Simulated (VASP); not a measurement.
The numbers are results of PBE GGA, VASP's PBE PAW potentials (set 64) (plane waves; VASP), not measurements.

The input files of a VASP run:

**INCAR**
```
SYSTEM = Au(110) slab
PREC = Normal
ENCUT = 400
EDIFF = 1E-5
NELM = 100
ALGO = Normal
LREAL = .FALSE.
LASPH = .TRUE.
ISMEAR = 1
SIGMA = 0.1
GGA = PE
LMAXMIX = 6
LWAVE = .TRUE.
LCHARG = .FALSE.
NELMIN = 4
LDIPOL = .TRUE.
IDIPOL = 3
DIPOL = 0.5 0.5 0.5
IBRION = 2
ISIF = 2
NSW = 50
EDIFFG = -0.03
```

### POSCAR
```
Au(110) slab
1
    2.9382408867     0.0000000000     0.0000000000
    0.0000000000     4.1552996322    -0.0000000000
   -0.0000000000    -0.0000000000    29.9680392796
Au
10
Direct
  0.0000000000   0.0000000000   0.2793970000
  0.5000000000   0.5000000000   0.3284200000
  0.0000000000   0.0000000000   0.3774430000
  0.5000000000   0.5000000000   0.4264660000
  0.0000000000   0.0000000000   0.4754890000
  0.5000000000   0.5000000000   0.5245110000
  0.0000000000   0.0000000000   0.5735340000
  0.5000000000   0.5000000000   0.6225570000
  0.0000000000   0.0000000000   0.6715800000
  0.5000000000   0.5000000000   0.7206030000
```

### KPOINTS
```
Automatic mesh
0
Gamma
9 7 1
0 0 0
```

POTCAR, in this order: Au (PBE.64 set). Program: vasp_std.

Output of the run:

**OUTCAR**
```
 ion  position               nearest neighbor table
   1  0.000  0.000  0.279-   2 2.94   2 2.94   2 2.94   2 2.94   3 2.94
   2  0.500  0.500  0.328-   1 2.94   3 2.94   1 2.94   3 2.94   1 2.94   3 2.94   1 2.94   3 2.94
                             4 2.94
   3  0.000  0.000  0.377-   2 2.94   4 2.94   2 2.94   4 2.94   2 2.94   4 2.94   2 2.94   4 2.94
                             1 2.94   5 2.94
   4  0.500  0.500  0.426-   6 2.94   3 2.94   3 2.94   3 2.94   3 2.94   5 2.94   5 2.94   5 2.94
                             5 2.94   2 2.94
   5  0.000  0.000  0.475-   7 2.94   6 2.94   6 2.94   6 2.94   6 2.94   4 2.94   4 2.94   4 2.94
                             4 2.94   3 2.94
   6  0.500  0.500  0.525-   4 2.94   5 2.94   5 2.94   5 2.94   5 2.94   7 2.94   7 2.94   7 2.94
                             7 2.94   8 2.94
   7  0.000  0.000  0.574-   5 2.94   8 2.94   8 2.94   8 2.94   8 2.94   6 2.94   6 2.94   6 2.94
                             6 2.94   9 2.94
   8  0.500  0.500  0.623-   7 2.94   9 2.94   7 2.94   9 2.94   7 2.94   9 2.94   7 2.94   9 2.94
                            10 2.94   6 2.94
   9  0.000  0.000  0.672-   8 2.94  10 2.94   8 2.94  10 2.94   8 2.94  10 2.94   8 2.94  10 2.94
                             7 2.94
  10  0.500  0.500  0.721-   9 2.94   9 2.94   9 2.94   9 2.94   8 2.94
  LATTYP: Found a simple orthorhombic cell.
 ALAT       =     2.9382408867
 B/A-ratio  =     1.4142133993
 C/A-ratio  =    10.1993132746
 Subroutine PRICEL returns:
 Original cell was already a primitive cell.
 Subroutine GETGRP returns: Found  8 space group operations
The static configuration has the point symmetry C_2v.
 The point group associated with its full space group is D_2h.
The dynamic configuration has the point symmetry C_2v.
 Subroutine INISYM returns: Found  8 space group operations
 Subroutine IBZKPT returns following result:
 Found     20 irreducible k-points:

 Following reciprocal coordinates:
            Coordinates               Weight
  0.000000  0.000000  0.000000      1.000000
  0.111111  0.000000  0.000000      2.000000
  0.222222  0.000000  0.000000      2.000000
  0.333333  0.000000  0.000000      2.000000
  0.444444  0.000000  0.000000      2.000000
...
```

### OSZICAR
```
       N       E                     dE             d eps       ncg     rms          rms(c)
DAV:   1     0.657694738717E+03    0.65769E+03   -0.45057E+04  2656   0.120E+03
DAV:   2    -0.236659664970E+00   -0.65793E+03   -0.61387E+03  3010   0.275E+02
DAV:   3    -0.324734494678E+02   -0.32237E+02   -0.30838E+02  3002   0.550E+01
DAV:   4    -0.332630676637E+02   -0.78962E+00   -0.78557E+00  3158   0.872E+00
DAV:   5    -0.332840469352E+02   -0.20979E-01   -0.20957E-01  3050   0.144E+00    0.229E+01
DAV:   6    -0.310646395107E+02    0.22194E+01   -0.76407E+00  2888   0.166E+01    0.162E+01
DAV:   7    -0.317612995089E+02   -0.69666E+00   -0.64411E+00  2856   0.236E+01    0.681E+00
DAV:   8    -0.311333265744E+02    0.62797E+00   -0.75161E+00  3084   0.288E+01    0.440E+00
DAV:   9    -0.307984219832E+02    0.33490E+00   -0.10774E+00  2918   0.967E+00    0.794E-01
DAV:  10    -0.307974246135E+02    0.99737E-03   -0.13379E-01  2942   0.185E+00    0.394E-01
DAV:  11    -0.307972800771E+02    0.14454E-03   -0.54437E-03  2946   0.491E-01    0.249E-01
DAV:  12    -0.307971655567E+02    0.11452E-03   -0.76999E-04  2942   0.128E-01    0.188E-01
DAV:  13    -0.307970555310E+02    0.11003E-03   -0.51535E-04  2918   0.173E-01    0.535E-02
DAV:  14    -0.307970685082E+02   -0.12977E-04   -0.11544E-04  2964   0.651E-02    0.425E-02
DAV:  15    -0.307970659825E+02    0.25258E-05   -0.98301E-06  1678   0.209E-02
   1 F= -.30797066E+02 E0= -.30798055E+02  d E =-.307971E+02
       N       E                     dE             d eps       ncg     rms          rms(c)
DAV:   1    -0.308176846184E+02   -0.20616E-01   -0.10792E+01  2640   0.104E+01    0.318E-01
DAV:   2    -0.308284052715E+02   -0.10721E-01   -0.11008E-01  2758   0.151E+00    0.272E-01
DAV:   3    -0.308279834244E+02    0.42185E-03   -0.34430E-03  2944   0.321E-01    0.162E-01
DAV:   4    -0.308278139082E+02    0.16952E-03   -0.17127E-03  2826   0.316E-01    0.139E-01
DAV:   5    -0.308276838449E+02    0.13006E-03   -0.13037E-03  2818   0.294E-01    0.309E-02
DAV:   6    -0.308276811154E+02    0.27295E-05   -0.12200E-04  2834   0.735E-02    0.260E-02
DAV:   7    -0.308276652730E+02    0.15842E-04   -0.35604E-05  2528   0.285E-02    0.152E-02
DAV:   8    -0.308276600150E+02    0.52580E-05   -0.21461E-05  1744   0.263E-02
   2 F= -.30827660E+02 E0= -.30828589E+02  d E =-.305940E-01
       N       E                     dE             d eps       ncg     rms          rms(c)
DAV:   1    -0.308076722131E+02    0.19993E-01   -0.69141E+01  2640   0.264E+01    0.864E-01
DAV:   2    -0.308760896143E+02   -0.68417E-01   -0.70240E-01  2748   0.382E+00    0.711E-01
DAV:   3    -0.308732561519E+02    0.28335E-02   -0.22600E-02  2904   0.842E-01    0.411E-01
DAV:   4    -0.308722811482E+02    0.97500E-03   -0.12242E-02  2834   0.861E-01    0.349E-01
DAV:   5    -0.308714622735E+02    0.81887E-03   -0.79766E-03  2864   0.759E-01    0.753E-02
DAV:   6    -0.308713975384E+02    0.64735E-04   -0.71231E-04  2846   0.182E-01    0.605E-02
DAV:   7    -0.308713050105E+02    0.92528E-04   -0.25635E-04  2950   0.695E-02    0.332E-02
DAV:   8    -0.308712845741E+02    0.20436E-04   -0.10459E-04  2848   0.633E-02    0.480E-03
DAV:   9    -0.308712880737E+02   -0.34996E-05   -0.10701E-05  1744   0.141E-02
   3 F= -.30871288E+02 E0= -.30872265E+02  d E =-.742221E-01
       N       E                     dE             d eps       ncg     rms          rms(c)
DAV:   1    -0.308652222835E+02    0.60623E-02   -0.10724E+01  2640   0.104E+01    0.354E-01
DAV:   2    -0.308759230123E+02   -0.10701E-01   -0.10942E-01  2790   0.151E+00    0.291E-01
DAV:   3    -0.308754532695E+02    0.46974E-03   -0.35304E-03  2896   0.328E-01    0.168E-01
DAV:   4    -0.308753192635E+02    0.13401E-03   -0.20288E-03  2814   0.353E-01    0.139E-01
DAV:   5    -0.308752005429E+02    0.11872E-03   -0.12614E-03  2804   0.310E-01    0.309E-02
DAV:   6    -0.308751877141E+02    0.12829E-04   -0.10938E-04  2866   0.714E-02    0.234E-02
DAV:   7    -0.308751732666E+02    0.14447E-04   -0.42107E-05  2726   0.280E-02    0.120E-02
DAV:   8    -0.308751709587E+02    0.23079E-05   -0.13712E-05  1690   0.229E-02
   4 F= -.30875171E+02 E0= -.30876092E+02  d E =-.781050E-01
       N       E                     dE             d eps       ncg     rms          rms(c)
DAV:   1    -0.308758295614E+02   -0.65629E-03   -0.16425E+00  2640   0.415E+00    0.112E-01
DAV:   2    -0.308773836726E+02   -0.15541E-02   -0.15716E-02  2792   0.573E-01    0.771E-02
DAV:   3    -0.308773030500E+02    0.80623E-04   -0.44467E-04  2942   0.938E-02    0.536E-02
DAV:   4    -0.308772790413E+02    0.24009E-04   -0.24740E-04  2840   0.110E-01    0.280E-02
DAV:   5    -0.308772674645E+02    0.11577E-04   -0.10962E-04  2812   0.920E-02    0.101E-02
DAV:   6    -0.308772658129E+02    0.16515E-05   -0.75936E-06  1636   0.151E-02
   5 F= -.30877266E+02 E0= -.30878203E+02  d E =-.209485E-02
       N       E                     dE             d eps       ncg     rms          rms(c)
DAV:   1    -0.308768664946E+02    0.40097E-03   -0.97828E-01  2640   0.320E+00    0.868E-02
DAV:   2    -0.308777970012E+02   -0.93051E-03   -0.94293E-03  2800   0.443E-01    0.595E-02
DAV:   3    -0.308777506415E+02    0.46360E-04   -0.26329E-04  2924   0.706E-02    0.409E-02
DAV:   4    -0.308777368316E+02    0.13810E-04   -0.14579E-04  2830   0.828E-02    0.212E-02
DAV:   5    -0.308777300774E+02    0.67543E-05   -0.59001E-05  2108   0.698E-02
   6 F= -.30877730E+02 E0= -.30878675E+02  d E =-.255912E-02
       N       E                     dE             d eps       ncg     rms          rms(c)
DAV:   1    -0.308777948371E+02   -0.58006E-04   -0.32613E-01  2640   0.186E+00    0.461E-02
DAV:   2    -0.308780984157E+02   -0.30358E-03   -0.30691E-03  2764   0.255E-01    0.309E-02
DAV:   3    -0.308780838323E+02    0.14583E-04   -0.79113E-05  2942   0.381E-02    0.223E-02
DAV:   4    -0.308780788975E+02    0.49348E-05   -0.43996E-05  2318   0.514E-02
   7 F= -.30878079E+02 E0= -.30879046E+02  d E =-.348820E-03
```

File OUTCAR:
```
------------------------ aborting loop because EDIFF is reached ----------------------------------------
  FORCE on cell =-STRESS in cart. coord.  units (eV):
  Direction    XX          YY          ZZ          XY          YZ          ZX
  --------------------------------------------------------------------------------------
  Total       -3.8444026     -1.9322739      0.3573001      0.0000000      0.0000000      0.0000000
  in kB      -16.8341568     -8.4611853      1.5645723      0.0000000      0.0000000      0.0000000
  external PRESSURE =      -7.9102566 kB  Pullay stress =       0.0000000 kB
  volume of cell :      365.89
      direct lattice vectors                 reciprocal lattice vectors
     2.938240887  0.000000000  0.000000000     0.340339693  0.000000000  0.000000000
     0.000000000  4.155299632  0.000000000     0.000000000  0.240656532  0.000000000
     0.000000000  0.000000000 29.968039280     0.000000000  0.000000000  0.033368883
 POSITION                                       TOTAL-FORCE (eV/Angst)
 -----------------------------------------------------------------------------------
      0.00000      0.00000      8.44878         0.000000      0.000000     -0.012448
      1.46912      2.07765      9.73508         0.000000      0.000000     -0.012574
      0.00000      0.00000     11.33005         0.000000      0.000000     -0.023230
      1.46912      2.07765     12.74721         0.000000      0.000000     -0.006561
      0.00000      0.00000     14.25800         0.000000      0.000000      0.010036
      1.46912      2.07765     15.71004         0.000000      0.000000     -0.010036
      0.00000      0.00000     17.22083         0.000000      0.000000      0.006561
      1.46912      2.07765     18.63799         0.000000      0.000000      0.023230
      0.00000      0.00000     20.23296         0.000000      0.000000      0.012574
      1.46912      2.07765     21.51926         0.000000      0.000000      0.012448
 -----------------------------------------------------------------------------------
    total drift:                                0.000000     -0.000000      0.000000
  FREE ENERGIE OF THE ION-ELECTRON SYSTEM (eV)
  ---------------------------------------------------
  free  energy   TOTEN  =       -30.8780788975 eV

  energy  without entropy=      -30.8809800988  energy(sigma->0) =      -30.87904596

 reached required accuracy - stopping structural energy minimisation
```
(Selected blocks of OUTCAR.)

File CONTCAR:
```
Au(110) slab
   1.00000000000000
     2.9382408867000001    0.0000000000000000    0.0000000000000000
     0.0000000000000000    4.1552996322000002    0.0000000000000000
     0.0000000000000000    0.0000000000000000   29.9680392795999992
  Au
    10
Direct
     0.0000000000000000    0.0000000000000000    0.2819264387253461
     0.5000000000000000    0.5000000000000000    0.3248488771278346
     0.0000000000000000    0.0000000000000000    0.3780709687072066
     0.5000000000000000    0.5000000000000000    0.4253601405542642
     0.0000000000000000    0.0000000000000000    0.4757735728323881
     0.5000000000000000    0.5000000000000000    0.5242264271676118
     0.0000000000000000    0.0000000000000000    0.5746398594457359
     0.5000000000000000    0.5000000000000000    0.6219290312927934
     0.0000000000000000    0.0000000000000000    0.6751511228721653
     0.5000000000000000    0.5000000000000000    0.7180735612746540
```

The cell is a thin slab with vacuum, built from Au (fcc): (110) face.
